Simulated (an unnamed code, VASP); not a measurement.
**AlMoCl3F2: VASP beside the unnamed code**

Wanted: the spread between two codes on one cell, functional and k mesh. The two relaxations start from unlike cells of this crystal (the structure described is the unnamed code's start), so only their ends are compared.

Calculated with the unnamed code; plane waves, with VASP 6.6.1 beside it; PBEsol.

## (1) The starting structure

It takes space group Immm (No. 71, orthorhombic). Conventional cell: a = 4.465 Å, b = 7.894 Å, c = 9.396 Å, α = 90.00°, β = 90.00°, γ = 90.00°. Mo has 2 F at 2.65 Å and 4 Cl at 2.88 Å nearest. Nearest to Cl lie 2 Al at 2.23 Å. Nearest to Cl lie 1 Al at 2.13 Å and 2 Mo at 2.88 Å. Nearest to Al lie 2 F at 2.05 Å and 4 Cl at 2.13 to 2.23 Å. Nearest to F lie 1 Al at 2.05 Å and 1 Mo at 2.65 Å. Farther neighbours and most contacts between anions are not listed.

## (2) the unnamed code: relaxation of cell and atoms, PBEsol

The unnamed code runs on its PAW soft_1 files.

The relaxed volume is the usual yardstick between codes: in a stiff, nearly cubic crystal its relative difference is about their pressure difference at one cell divided by the bulk modulus.

The input, input.yaml:

```yaml
crystal:
  lattice:
    - [-2.2325, 3.947, 4.698]
    - [2.2325, -3.947, 4.698]
    - [2.2325, 3.947, -4.698]
  atoms:
    - { symbol: Mo, position: [0.0, 0.0, 0.0] }
    - { symbol: Cl, position: [0.5, 0.0, 0.5] }
    - { symbol: Cl, position: [0.2304, 0.5, 0.7304] }
    - { symbol: Cl, position: [0.7696, 0.5, 0.2696] }
    - { symbol: Al, position: [0.5, 0.5, 0.0] }
    - { symbol: F, position: [0.7181, 0.7181, 0.0] }
    - { symbol: F, position: [0.2819, 0.2819, 0.0] }
kpoints:
  mp_grid: { grid: [7, 7, 7] }
scf:
  occupations: { method: fermi_dirac, width: 0.05 }
hamiltonian:
  xc: pbesol
  pseudopotentials: { kind: paw, paw: { folder: soft_1 }, xc_functional: pbe }
relax:
  f_tol: 0.015
  max_steps: 70
  cell: {}
output:
  forces: true
  stress: true
```

On the command line:

```
dft run input.yaml --threads 4 --pin off --max-ram 10240MiB --backend cpu --events-out ev --progress --plain --runs-dir out
```

Numbers of over 12 decimals in the logs are rounded to 6 here.

What it wrote:

```text
Engine: dft, x86_64-unknown-linux-gnu
Pseudopotentials: kind: paw
Pseudopotential: Mo, paw, valence charge 14, recommended cutoff 420 eV (normal), soft_1/Mo.paw
Pseudopotential: Cl, paw, valence charge 7, recommended cutoff 420 eV (normal), soft_1/Cl.paw
Pseudopotential: Al, paw, valence charge 3, recommended cutoff 420 eV (normal), soft_1/Al.paw
Pseudopotential: F, paw, valence charge 7, recommended cutoff 420 eV (normal), soft_1/F.paw
Functional definition: PBEsol
  exchange = pbesol_x
  correlation = pbesol_c
Crystal: 7 atoms, lattice volume = 165.589 Å³
Basis set: ecut = 420 eV, 3233 PW (Γ), exchange–correlation on 90×90×90 points (8 copies of the dense FFT grid, shifted against one another)
Bands: 33, of which v1, the nominal top of the filled ones, is band 26 counted from 1 (25 counted from 0)
Symmetry: 8 space group operations
Space group: Immm (ITA 71), of the structure as read, at distance tolerance 5.5e-5 Å
k-points: 64 of 343
Non-local potential: Mo, projectors of the file, l = 0: 3, l = 1: 2, l = 2: 2, l = 3: 1
Non-local potential: Cl, projectors of the file, l = 0: 2, l = 1: 2, l = 2: 1
Non-local potential: Al, projectors of the file, l = 0: 2, l = 1: 2, l = 2: 1
Non-local potential: F, projectors of the file, l = 0: 2, l = 1: 2, l = 2: 1
PAW form: soft (Blöchl's): semilocal exchange-correlation on the pseudo side does not see the compensation charge
PAW frozen core: Mo, regenerated for the run's functional, and the local potential with it (the file was generated under x = pbe(κ = 0.804, μ = 0.219515), c = pbe(β = 0.066725))
PAW frozen core: Cl, regenerated for the run's functional, and the local potential with it (the file was generated under x = pbe(κ = 0.804, μ = 0.219515), c = pbe(β = 0.066725))
PAW frozen core: Al, regenerated for the run's functional, and the local potential with it (the file was generated under x = pbe(κ = 0.804, μ = 0.219515), c = pbe(β = 0.066725))
PAW frozen core: F, regenerated for the run's functional, and the local potential with it (the file was generated under x = pbe(κ = 0.804, μ = 0.219515), c = pbe(β = 0.066725))
PAW one-centre angular grid: Mo, 590 points (default); XC on 64 Gauss nodes
PAW one-centre angular grid: Cl, 110 points (default); XC on 64 Gauss nodes
PAW one-centre angular grid: Al, 110 points (default); XC on 64 Gauss nodes
PAW one-centre angular grid: F, 110 points (default); XC on 64 Gauss nodes
Initial density: superposition of atomic densities (chi_scale 0.1, normalization cell, long waves kept (reshape's long-wave potential 0.12 eV rms))
Initial wavefunctions: pseudopotential atomic-orbital guess
Functional: x = pbesol(κ = 0.804, μ = 0.123457), c = pbesol(β = 0.046)
SCF iter   1: F=—  HF=-10210.990634 eV  |F-HF|=—  |Δ(HF+E_count)|=         —  Δρ=2.43e-1  dr2=1.61e2  ethr=3.10e-3  ⟨swp⟩=8.6  Hψ=10705  notcnv=0
preconditioner: auto → LDOS  [metal: Δε(μ)=0.009 eV  Ē_g=9.083 eV  σ=0.050 eV  W_gap=0.04  n_scr=40 (ndim 8)  ℏωp=19.1 eV  f_vac=0.151  D(μ)=14.75/eV (n_scr^D=172)  β→1.0]
SCF iter   2: F=—  HF=-10205.973149 eV  |F-HF|=—  |Δ(HF+E_count)|=    5.02e0  Δρ=8.29e-2  dr2=5.33e0  ethr=3.10e-3  ⟨swp⟩=3.3  Hψ=5020  notcnv=0
SCF iter   3: F=—  HF=-10205.666936 eV  |F-HF|=—  |Δ(HF+E_count)|=   3.06e-1  Δρ=4.58e-2  dr2=2.58e0  ethr=3.10e-3  ⟨swp⟩=3.0  Hψ=5008  notcnv=0
SCF iter   4: F=—  HF=-10205.488743 eV  |F-HF|=—  |Δ(HF+E_count)|=   1.78e-1  Δρ=3.55e-2  dr2=1.69e0  ethr=3.10e-3  ⟨swp⟩=2.0  Hψ=2548  notcnv=0
SCF iter   5: F=—  HF=-10205.595528 eV  |F-HF|=—  |Δ(HF+E_count)|=   1.07e-1  Δρ=4.52e-2  dr2=2.34e0  ethr=3.10e-3  ⟨swp⟩=2.0  Hψ=2860  notcnv=0
SCF iter   6: F=—  HF=-10205.339968 eV  |F-HF|=—  |Δ(HF+E_count)|=   2.56e-1  Δρ=2.08e-2  dr2=4.23e-1  ethr=3.10e-3  ⟨swp⟩=2.0  Hψ=2576  notcnv=0
SCF iter   7: F=—  HF=-10205.315418 eV  |F-HF|=—  |Δ(HF+E_count)|=   2.45e-2  Δρ=1.05e-2  dr2=2.49e-1  ethr=8.13e-4  ⟨swp⟩=2.0  Hψ=2844  notcnv=0
SCF iter   8: F=—  HF=-10205.285012 eV  |F-HF|=—  |Δ(HF+E_count)|=   3.04e-2  Δρ=1.52e-2  dr2=1.69e-1  ethr=4.80e-4  ⟨swp⟩=2.2  Hψ=2532  notcnv=0
SCF iter   9: F=—  HF=-10205.265728 eV  |F-HF|=—  |Δ(HF+E_count)|=   1.93e-2  Δρ=6.90e-3  dr2=3.37e-2  ethr=3.25e-4  ⟨swp⟩=2.0  Hψ=2859  notcnv=0
SCF iter  10: F=—  HF=-10205.262076 eV  |F-HF|=—  |Δ(HF+E_count)|=   3.65e-3  Δρ=7.15e-4  dr2=4.10e-4  ethr=6.48e-5  ⟨swp⟩=1.0  Hψ=2112  notcnv=0
SCF iter  11: F=—  HF=-10205.262133 eV  |F-HF|=—  |Δ(HF+E_count)|=   5.76e-5  Δρ=7.24e-4  dr2=4.00e-4  ethr=7.89e-7  ⟨swp⟩=2.1  Hψ=3069  notcnv=0
SCF iter  12: F=—  HF=-10205.262086 eV  |F-HF|=—  |Δ(HF+E_count)|=   4.76e-5  Δρ=4.81e-5  dr2=2.21e-6  ethr=7.70e-7  ⟨swp⟩=1.0  Hψ=2112  notcnv=0
SCF iter  13: F=—  HF=-10205.262148 eV  |F-HF|=—  |Δ(HF+E_count)|=   6.23e-5  Δρ=1.31e-5  dr2=2.57e-7  ethr=4.26e-9  ⟨swp⟩=2.1  Hψ=3788  notcnv=0
[...]
iter 1 solved again at ethr=8.71e-7 eV; its pass at ethr=3.10e-3 eV (dr2=4.53e-4 eV) is discarded
SCF iter   1: F=—  HF=-10209.252298 eV  |F-HF|=—  |Δ(HF+E_count)|=         —  Δρ=3.44e-4  dr2=1.99e-5  ethr=8.71e-7  ⟨swp⟩=3.0  Hψ=16416  notcnv=0
preconditioner: auto → LDOS  [metal: Δε(μ)=0.007 eV  Ē_g=10.569 eV  σ=0.050 eV  W_gap=0.04  n_scr=36 (ndim 8)  ℏωp=20.9 eV  f_vac=0.089  D(μ)=5.95/eV (n_scr^D=52)  β→1.0]
SCF iter   2: F=—  HF=-10209.252334 eV  |F-HF|=—  |Δ(HF+E_count)|=   3.57e-5  Δρ=1.29e-4  dr2=9.36e-6  ethr=3.83e-8  ⟨swp⟩=2.0  Hψ=3527  notcnv=0
SCF iter   3: F=—  HF=-10209.252331 eV  |F-HF|=—  |Δ(HF+E_count)|=   2.71e-6  Δρ=1.92e-5  dr2=4.11e-7  ethr=1.80e-8  ⟨swp⟩=2.0  Hψ=3285  notcnv=0
SCF iter   4: F=—  HF=-10209.252330 eV  |F-HF|=—  |Δ(HF+E_count)|=   1.12e-6  Δρ=9.64e-6  dr2=1.09e-7  ethr=7.90e-10  ⟨swp⟩=2.0  Hψ=3206  notcnv=0
SCF iter   5: F=—  HF=-10209.252330 eV  |F-HF|=—  |Δ(HF+E_count)|=   2.16e-8  Δρ=5.30e-6  dr2=3.06e-8  ethr=2.10e-10  ⟨swp⟩=2.1  Hψ=2977  notcnv=0
SCF iter   6: F=—  HF=-10209.252330 eV  |F-HF|=—  |Δ(HF+E_count)|=   5.71e-9  Δρ=2.17e-6  dr2=6.93e-9  ethr=5.89e-11  ⟨swp⟩=2.2  Hψ=3024  notcnv=0
SCF iter   7: F=—  HF=-10209.252330 eV  |F-HF|=—  |Δ(HF+E_count)|=   1.26e-9  Δρ=9.28e-7  dr2=1.61e-9  ethr=1.33e-11  ⟨swp⟩=2.2  Hψ=3118  notcnv=0
SCF iter   8: F=—  HF=-10209.252330 eV  |F-HF|=—  |Δ(HF+E_count)|=  1.42e-10  Δρ=9.75e-7  dr2=8.31e-10  ethr=3.09e-12  ⟨swp⟩=3.0  Hψ=3752  notcnv=0
SCF iter   9: F=-10209.252330 eV  HF=-10209.252330 eV  |F-HF|=5.46e-12  |Δ(HF+E_count)|=  1.87e-10  Δρ=1.69e-7  dr2=3.38e-11  ethr=1.00e-12  ⟨swp⟩=4.0  Hψ=8560  notcnv=0
SCF 9 converged in 9 iterations: F = -10209.252330 eV  dr2 = 3.38e-11
relax step   9: F+E_penalty+E_count = -10209.25232980 eV  Δ(F+E_penalty+E_count) = +6.849e-3 eV  max|allowed force component| = 1.647e-3 eV/Å  Δτ_max = 0.0000 Å  P = -0.113 GPa  Ω = 125.689 Å³  stress off target by 1.40e-1 GPa  SCF on the basis re-selected at this cell (its energy is not comparable with the rows above)  (9 SCF iters)
[...]
relax step  10: F+E_penalty+E_count = -10209.25251715 eV  Δ(F+E_penalty+E_count) = -1.874e-4 eV  max|allowed force component| = 3.153e-3 eV/Å  Δτ_max = 0.0001 Å  P = +0.002 GPa  Ω = 125.523 Å³  energy of the carried Pulay correction = +1.279e-4 eV  (6 SCF iters, dr2 threshold 4.87e-8 eV, accepted)
[...]
relax step  11: F+E_penalty+E_count = -10209.25239734 eV  Δ(F+E_penalty+E_count) = +1.198e-4 eV  max|allowed force component| = 3.153e-3 eV/Å  Δτ_max = 0.0000 Å  P = -0.000 GPa  Ω = 125.523 Å³  stress off target by 9.66e-3 GPa  SCF on the basis re-selected at this cell (its energy is not comparable with the rows above)  (7 SCF iters)
basis re-selected at this cell: Δ(F+E_penalty+E_count) = +1.198e-4 eV, ΔP = -0.002 GPa vs the last step (what re-selecting the basis moved, of the pressure what is left beyond the Pulay correction that the steps carried, after the strain that the cell walked since its last selection, with what the two solves' SCF thresholds leave and, on support functions, any second-order correction that the steps lacked; it is no m [...]
SCF converged after 7 iterations
Free energy (F): -10209.252397 eV
Harris-Foulkes:  -10209.252397 eV  (|F-HF|=2.18e-11)
Internal energy: -10209.204836 eV  (E = F + TS)
E sigma→0 (E₀):  -10209.228617 eV
Entropy (-TS):   -0.047561 eV (-6.794 meV/atom)
Fermi energy:    7.420429 eV
--- Per-component energies (eV) ---
  E_band       = -355.182630
  E_kinetic    = 1300.819114
  E_local      = -3665.736702  (includes V_loc(G=0)·N_el)
  E_nonlocal   = 434.123247
  E_hartree    = 1342.684704
  E_xc         = -680.738729
  E_vxc        = -789.042648  (∫ρ·V_xc dr)
  E_paw        = -5933.773258  (= ΣΔE_a)
  E_vpaw       = -320.716895  (= ΣTr[D̂ρ^β])
  E_aug_tail   = 0.001785  (compensation charges beyond the density's cutoff)
  E_ewald      = -3007.133618
  E_core_change = 0.548621  (= ΣΔE_core)
  E_smearing   = -0.047561  (= −TS)
  E_closure    = -0.000000  (closes the sum)
  Σ components = -10209.252397   (vs F -10209.252397, Δ=0.00e0)
--- Forces (eV/Å), atoms counted from 1 ---
  atom   1  Mo     0.00000000     0.00000000     0.00000000
  atom   2  Cl     0.00000000     0.00000000     0.00000000
  atom   3  Cl     0.00000000     0.00014351     0.00000000
  atom   4  Cl     0.00000000    -0.00014351     0.00000000
  atom   5  Al     0.00000000     0.00000000     0.00000000
  atom   6  F      0.00000000     0.00000000     0.00315334
  atom   7  F      0.00000000     0.00000000    -0.00315334
  max |Σ_I F_I| component: 4.34e-19 eV/Å
--- Stress (GPa, compression-positive) ---
        0.009665       0.000000       0.000000
        0.000000      -0.006930       0.000000
        0.000000       0.000000      -0.002863
  P = ⅓ Tr σ = -0.0000 GPa (-0.000 kbar)
--- Relaxed structure (9 steps of the walk, 9 accepted, 2 SCFs on fresh bases) ---
  F+E_penalty+E_count = -10209.25239734 eV   max|allowed force component| = 3.153e-3 eV/Å   (the final SCF, on the basis selected at the relaxed cell)
  cell:  # Å, volume = 125.5235 Å³
    - [-2.139698, 3.805759, 3.853640]
    - [2.139698, -3.805759, 3.853640]
    - [2.139698, 3.805759, -3.853640]
  atoms:
    - { symbol: Mo, position: [3.4685305712528973e-19, 1.582488118935275e-19, 1.8860424523176988e-19] }
    - { symbol: Cl, position: [0.5, 1.5824881189352443e-19, 0.5] }
    - { symbol: Cl, position: [0.183752, 0.5, 0.683752] }
    - { symbol: Cl, position: [0.816248, 0.5, 0.316248] }
    - { symbol: Al, position: [0.5, 0.5, 1.8860424523176268e-19] }
    - { symbol: F, position: [0.731360, 0.731360, 1.88604245231766e-19] }
    - { symbol: F, position: [0.268640, 0.268640, 1.8860424523176656e-19] }
```

Run time: 43 s. Hardware: 4 threads of Intel Xeon Platinum 8488C (Sapphire Rapids), shared host; peak memory 0.83 GiB.

In the SCF lines HF is the Harris–Foulkes energy and dr2 the Hartree energy of the density residual, in eV; the loop may stop once dr2 is under the threshold and the program's other checks hold. Hψ counts applications of the Hamiltonian.

(Part 1 of 2 ends here.)

[Lines on the potential files, build, host, timing and source positions are cut from VASP's logs without a mark.]

[Logs are printed without paths, hosts, clocks, repeated set-up lines and the standing remarks that a program may print on its own settings, such as how far it seeks lower states.]

[Hosts, paths, dates, database ids (printed as entryN), source tags and the programs' standing remarks are cut or masked in the printed files.]

[VASP runs that did not converge can be left out without a line of their own.]
